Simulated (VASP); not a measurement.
# Ta4NO3 (a cell with a defect) in VASP: relaxation of cell and atoms with PBEsol

Aim: the relaxation of cell and atoms of Ta4NO3 (a cell with a defect) with PBEsol.

Program: VASP 6.6.1. These are calculated values, not measurements. Logs are shortened: lines on timing, memory, paths and dates and some standing lists are left out, and cuts for length are marked.

### Step 1. Starting point

The cell holds a defect, 8 atoms: a = 4.400 Å, b = 4.400 Å, c = 4.400 Å, α = 90.00°, β = 90.00°, γ = 90.00°.

The cell was built by a generator and needn't be a form met in nature.

### Step 2. Relaxation of cell and atoms, PBEsol

File INCAR:

```
SYSTEM = Ta4NO3
  PREC = Accurate
  ENCUT = 600
  EDIFF = 1E-7
  ISMEAR = 1
  SIGMA = 0.2
  LREAL = .FALSE.
  LASPH = .TRUE.
  NELM = 80
  ALGO = Normal
  ISIF = 3
  LWAVE = .FALSE.
  LCHARG = .FALSE.
  GGA = PS
  IBRION = 2
  NSW = 40
  EDIFFG = -0.02
  KPAR = 4
```

File KPOINTS:

```
Automatic mesh
0
G
  10 10 10
  0 0 0
```

File POSCAR:

```
Ta4NO3
1.0
    4.4000000000      0.0000000000      0.0000000000
    0.0000000000      4.4000000000      0.0000000000
    0.0000000000      0.0000000000      4.4000000000
Ta N O
4 1 3
Direct
    0.0000000000      0.0000000000      0.0000000000
    0.0000000000      0.5000000000      0.5000000000
    0.5000000000      0.0000000000      0.5000000000
    0.5000000000      0.5000000000      0.0000000000
    0.5000000000      0.5000000000      0.5000000000
    0.5000000000      0.0000000000      0.0000000000
    0.0000000000      0.5000000000      0.0000000000
    0.0000000000      0.0000000000      0.5000000000
```

Potentials or basis: VASP PAW PBE potentials, release 64 (Ta_pv, N, O).

Command:

```console
cat potpaw_PBE.64/Ta_pv/POTCAR potpaw_PBE.64/N/POTCAR potpaw_PBE.64/O/POTCAR > POTCAR
mpirun -np 4 vasp_std > vasp.out
```

OUTCAR:

```text
SYSTEM = Ta4NO3
   PREC = Accurate
   ENCUT = 600
   EDIFF = 1E-7
   ISMEAR = 1
   LREAL = .FALSE.
   LASPH = .TRUE.
   NELM = 80
   ISIF = 3
   GGA = PS
   IBRION = 2
   NSW = 40
   EDIFFG = -0.02

 ion  position               nearest neighbor table
   1  0.000  0.000  0.000-   6 2.20   7 2.20   8 2.20   8 2.20   7 2.20   6 2.20   2 3.11   3 3.11
                             2 3.11   2 3.11   4 3.11   3 3.11   2 3.11   3 3.11   4 3.11   4 3.11
   2  0.000  0.500  0.500-   5 2.20   7 2.20   8 2.20   7 2.20   8 2.20   5 2.20   1 3.11   4 3.11
                             1 3.11   1 3.11   3 3.11   3 3.11   1 3.11   3 3.11   4 3.11   4 3.11
   3  0.500  0.000  0.500-   5 2.20   6 2.20   8 2.20   6 2.20   5 2.20   8 2.20   1 3.11   4 3.11
                             1 3.11   2 3.11   4 3.11   2 3.11   4 3.11   1 3.11   2 3.11   4 3.11
   4  0.500  0.500  0.000-   5 2.20   6 2.20   7 2.20   5 2.20   6 2.20   7 2.20   2 3.11   3 3.11
                             1 3.11   1 3.11   3 3.11   2 3.11   3 3.11   1 3.11   2 3.11   3 3.11
   5  0.500  0.500  0.500-   2 2.20   3 2.20   4 2.20   4 2.20   3 2.20   2 2.20
   6  0.500  0.000  0.000-   1 2.20   3 2.20   4 2.20   3 2.20   4 2.20   1 2.20
   7  0.000  0.500  0.000-   1 2.20   2 2.20   4 2.20   2 2.20   1 2.20   4 2.20
   8  0.000  0.000  0.500-   1 2.20   2 2.20   3 2.20   1 2.20   2 2.20   3 2.20

  LATTYP: Found a simple cubic cell.
 ALAT       =     4.4000000000

  Lattice vectors:

 A1 = (   4.4000000000,   0.0000000000,   0.0000000000)
 A2 = (   0.0000000000,   4.4000000000,   0.0000000000)
 A3 = (   0.0000000000,   0.0000000000,   4.4000000000)

Analysis of symmetry for initial positions (statically):
=====================================================================
 Subroutine PRICEL returns:
 Original cell was already a primitive cell.

 Routine SETGRP: Setting up the symmetry group for a
 simple cubic supercell.

 Subroutine GETGRP returns: Found 48 space group operations
 (whereof 48 operations were pure point group operations)
 out of a pool of 48 trial point group operations.

The static configuration has the point symmetry O_h .

Analysis of symmetry for dynamics (positions and initial velocities):
=====================================================================
 Subroutine PRICEL returns:
 Original cell was already a primitive cell.

 Routine SETGRP: Setting up the symmetry group for a
 simple cubic supercell.

 Subroutine GETGRP returns: Found 48 space group operations
 (whereof 48 operations were pure point group operations)
 out of a pool of 48 trial point group operations.

The dynamic configuration has the point symmetry O_h .

 Subroutine INISYM returns: Found 48 space group operations
 (whereof 48 operations are pure point group operations),
 and found     1 'primitive' translations

----------------------------------------------------------------------------------------

                                     Primitive cell

  volume of cell :      85.1840

  direct lattice vectors                    reciprocal lattice vectors
     4.400000000  0.000000000  0.000000000     0.227272727  0.000000000  0.000000000
     0.000000000  4.400000000  0.000000000     0.000000000  0.227272727  0.000000000
     0.000000000  0.000000000  4.400000000     0.000000000  0.000000000  0.227272727

  length of vectors
     4.400000000  4.400000000  4.400000000     0.227272727  0.227272727  0.227272727

  position of ions in fractional coordinates (direct lattice)
     0.000000000  0.000000000  0.000000000
     0.000000000  0.500000000  0.500000000
     0.500000000  0.000000000  0.500000000
     0.500000000  0.500000000  0.000000000
     0.500000000  0.500000000  0.500000000
     0.500000000  0.000000000  0.000000000
     0.000000000  0.500000000  0.000000000
     0.000000000  0.000000000  0.500000000

  ion indices of the primitive-cell ions
   primitive index   ion index
                 1           1
                 2           2
                 3           3
                 4           4
                 5           5
                 6           6
                 7           7
                 8           8

----------------------------------------------------------------------------------------

 KPOINTS: Automatic mesh

Automatic generation of k-mesh.
 Grid dimensions read from file:
 generate k-points for:   10   10   10

 Generating k-lattice:

  Cartesian coordinates                     Fractional coordinates (reciprocal lattice)
     0.022727273  0.000000000  0.000000000     0.100000000  0.000000000  0.000000000
     0.000000000  0.022727273  0.000000000     0.000000000  0.100000000  0.000000000
     0.000000000  0.000000000  0.022727273     0.000000000  0.000000000  0.100000000

  Length of vectors
     0.022727273  0.022727273  0.022727273

  Shift w.r.t. Gamma in fractional coordinates (k-lattice)
     0.000000000  0.000000000  0.000000000

 Subroutine IBZKPT returns following result:
 ===========================================

 Found     56 irreducible k-points:

 Following reciprocal coordinates:
            Coordinates               Weight
  0.000000  0.000000  0.000000      1.000000
  0.100000  0.000000  0.000000      6.000000
  0.200000  0.000000  0.000000      6.000000
  0.300000  0.000000  0.000000      6.000000
  0.400000  0.000000  0.000000      6.000000
  0.500000  0.000000  0.000000      3.000000
[... 16 lines left out ...]
  0.200000  0.100000  0.100000     24.000000
  0.300000  0.100000  0.100000     24.000000
 [... further k-points ...]
   k-points           NKPTS =     56   k-points in BZ     NKDIM =     56   number of bands    NBANDS=     40
   number of dos      NEDOS =    301   number of ions     NIONS =      8
   total plane-waves  NPLWV =  46656
   dimension x,y,z NGX =    36 NGY =   36 NGZ =   36
   dimension x,y,z NGXF=    72 NGYF=   72 NGZF=   72
   ions per type =               4   1   3
   NGX,Y,Z   is equivalent  to a cutoff of  13.60, 13.60, 13.60 a.u.
   NGXF,Y,Z  is equivalent  to a cutoff of  27.20, 27.20, 27.20 a.u.
 SYSTEM =  Ta4NO3
   PREC   = accura    normal or accurate (medium, high low for compatibility)
   ISTART =      0    job   : 0-new  1-cont  2-samecut
   ICHARG =      2    charge: 1-file 2-atom 10-const
   ISPIN  =      1    spin polarized calculation?
   LNONCOLLINEAR =      F non collinear calculations
   LSORBIT =      F    spin-orbit coupling
   LASPH  =      T    aspherical Exc in radial PAW
   ENCUT  =  600.0 eV  44.10 Ry    6.64 a.u.   8.79  8.79  8.79*2*pi/ulx,y,z
   NELM   =     80;   NELMIN=  2; NELMDL= -5     # of ELM steps
   EDIFF  = 0.1E-06   stopping-criterion for ELM
   LREAL  =      F    real-space projection
   EDIFFG = -.2E-01   stopping-criterion for IOM
   NSW    =     40    number of steps for IOM
   IBRION =      2    ionic relax: 0-MD 1-quasi-New 2-CG
   NFREE  =      1    steps in history (QN), initial steepest desc. (CG)
   ISIF   =      3    stress and relaxation
   ISYM   =      2    0-nonsym 1-usesym 2-fastsym
   POTIM  = 0.5000    time-step for ionic-motion
   TEBEG  =    0.0;   TEEND  =   0.0 temperature during run
   PSTRESS=    0.0 pullay stress
   NELECT =      67.0000    total number of electrons
   NUPDOWN=      -1.0000    fix difference up-down
   EMIN   =  10.00;   EMAX   =-10.00  energy-range for DOS
   EFERMI =   0.00;   METHOD = LEGACY
   ISMEAR =     1;   SIGMA  =   0.20  broadening in eV -4-tet -1-fermi 0-gaus
   EFERMI_NEDOS =   21; number of points for ismear=-14 and -15
   IALGO  =     38    algorithm
   IMIX   =      4    mixing-type and parameters
     AMIX     =   0.40;   BMIX     =  1.00
     AMIX_MAG =   1.60;   BMIX_MAG =  1.00
  volume/ion in A,a.u.               =      10.65        71.86
  Fermi-wavevector in a.u.,A,eV,Ry     =   1.511172  2.855700 31.070799  2.283639
  Thomas-Fermi vector in A             =   2.621264
   LORBIT       =      0    0 simple, 1 ext, 2 COOP (PROOUT), +10 PAW based schemes
   GGA     = PS    functional components
   LHFCALC =     F    Hartree Fock is set to
   AEXX    =    0.0000 exact exchange contribution
   IVDW    =     0    specifies the selected vdW correction
   LEPSILON=     F    determine dielectric tensor
   LRPA    =     F    only Hartree local field effects (RPA)
 conjugate gradient relaxation of ions
 non-spin polarized calculation
 Methfessel and Paxton  Order N= 1 SIGMA  =   0.20
  energy-cutoff  :      600.00
  volume of cell :       85.18
 maximum number of plane-waves:      2897
 NGX is ok and might be reduce to    36
   NGX = 17   NGY = 17   NGZ = 17

--------------------------------------- Ionic step        1  -------------------------------------------

 number of electron      66.9999992 magnetization

 Free energy of the ion-electron system (eV)
  ---------------------------------------------------
  ext. energy  EPLUGINS =         0.00000000
  ---------------------------------------------------
  free energy    TOTEN  =       -82.45773397 eV

  energy without entropy =      -82.47153781  energy(sigma->0) =      -82.46233525

------------------------ aborting loop because EDIFF is reached ----------------------------------------

  FORCE on cell =-STRESS in cart. coord.  units (eV):
  Direction    XX          YY          ZZ          XY          YZ          ZX
  --------------------------------------------------------------------------------------
  -------------------------------------------------------------------------------------
  Total        3.0375222      3.0375222      3.0375222      0.0000000      0.0000000     -0.0000000
  in kB       57.1310248     57.1310248     57.1310248      0.0000000      0.0000000     -0.0000000
  external PRESSURE =      57.1310248 kB  Pullay stress =       0.0000000 kB
[... 69 lines left out ...]
  energy  without entropy=      -82.4075576319  energy(sigma->0) =      -82.40008935

--------------------------------------- Ionic step        3  -------------------------------------------

 number of electron      66.9999988 magnetization

 Free energy of the ion-electron system (eV)
  ---------------------------------------------------
  ext. energy  EPLUGINS =         0.00000000
  ---------------------------------------------------
  free energy    TOTEN  =       -82.48706989 eV

  energy without entropy =      -82.49992302  energy(sigma->0) =      -82.49135427

 E-fermi :   9.3758     XC(G=0): -13.4707

 val. band max:        9.3737435156   @ k =   0.2000   0.0000   0.0000
 cond. band min:       9.3822993615   @ k =   0.4000   0.2000   0.2000
 fundamental gap:      0.0085558459
 Fermi energy:         9.3758257719

 k-point     1 :       0.0000    0.0000    0.0000
  band No.  band energies     occupation
      1     -27.2502      2.00000
      2     -27.2502      2.00000
      3     -27.2502      2.00000
      4     -26.9038      2.00000
      5     -26.9038      2.00000
      6     -26.9038      2.00000
[... 1021 lines left out ...]
     39      10.6700     -0.00000
     40      11.1954     -0.00000

 [... further k-points ...]

------------------------ aborting loop because EDIFF is reached ----------------------------------------

  FORCE on cell =-STRESS in cart. coord.  units (eV):
  Direction    XX          YY          ZZ          XY          YZ          ZX
  --------------------------------------------------------------------------------------
  -------------------------------------------------------------------------------------
  Total       -0.0324164     -0.0324164     -0.0324164     -0.0000000     -0.0000000     -0.0000000
  in kB       -0.5978218     -0.5978218     -0.5978218     -0.0000000     -0.0000000     -0.0000000
  external PRESSURE =      -0.5978218 kB  Pullay stress =       0.0000000 kB
[... 23 lines left out ...]
  FREE ENERGIE OF THE ION-ELECTRON SYSTEM (eV)
  ---------------------------------------------------
  free  energy   TOTEN  =       -82.4870698895 eV

  energy  without entropy=      -82.4999230237  energy(sigma->0) =      -82.49135427

 reached required accuracy - stopping structural energy minimisation
```

Run time: 1.8 min. Hardware: 4 MPI ranks of Intel Xeon 6975P-C (Granite Rapids), shared host; peak memory 0.35 GiB.

Results:

```yaml
Free_energy: -82.4871 eV
Relaxed_volume: 10.86 Å³/atom
Relaxed_cell: a = 4.429 Å, b = 4.429 Å, c = 4.429 Å, α = 90.00°, β = 90.00°, γ = 90.00°
Space_group_after_relaxing_to_0.05_Å: Pm-3m (No. 221)
Energy_gained_by_relaxing: 3.7 meV/atom
Ionic_steps: 3
Pressure_after_relaxing: -0.1 GPa
Band_gap_on_the_k_mesh: none (metal or under the smearing width)
```

The path:
```csv
step,energy change (eV),largest force (eV/Å),pressure (GPa),volume (Å³)
1,0.0000,0.0000,5.71,85.18
2,0.0614,0.0000,-9.11,89.95
3,-0.0293,0.0000,-0.06,86.88
```

Final structure:
```yaml
crystal:
  lattice:
    - [4.42896, 0.00000, 0.00000]
    - [0.00000, 4.42896, 0.00000]
    - [0.00000, 0.00000, 4.42896]
  atoms:
    - { symbol: Ta, position: [0.00000, 0.00000, 0.00000] }
    - { symbol: Ta, position: [0.00000, 0.50000, 0.50000] }
    - { symbol: Ta, position: [0.50000, 0.00000, 0.50000] }
    - { symbol: Ta, position: [0.50000, 0.50000, 0.00000] }
    - { symbol: N, position: [0.50000, 0.50000, 0.50000] }
    - { symbol: O, position: [0.50000, 0.00000, 0.00000] }
    - { symbol: O, position: [0.00000, 0.50000, 0.00000] }
    - { symbol: O, position: [0.00000, 0.00000, 0.50000] }
```

Caveat: the PAW data sets were made with another functional, which shifts forces and pressure a little; an odd number of electrons without spin polarisation forces a metal; a magnetic or distorted state may lie lower. Spin-orbit coupling is left out, which matters for the levels of Ta.
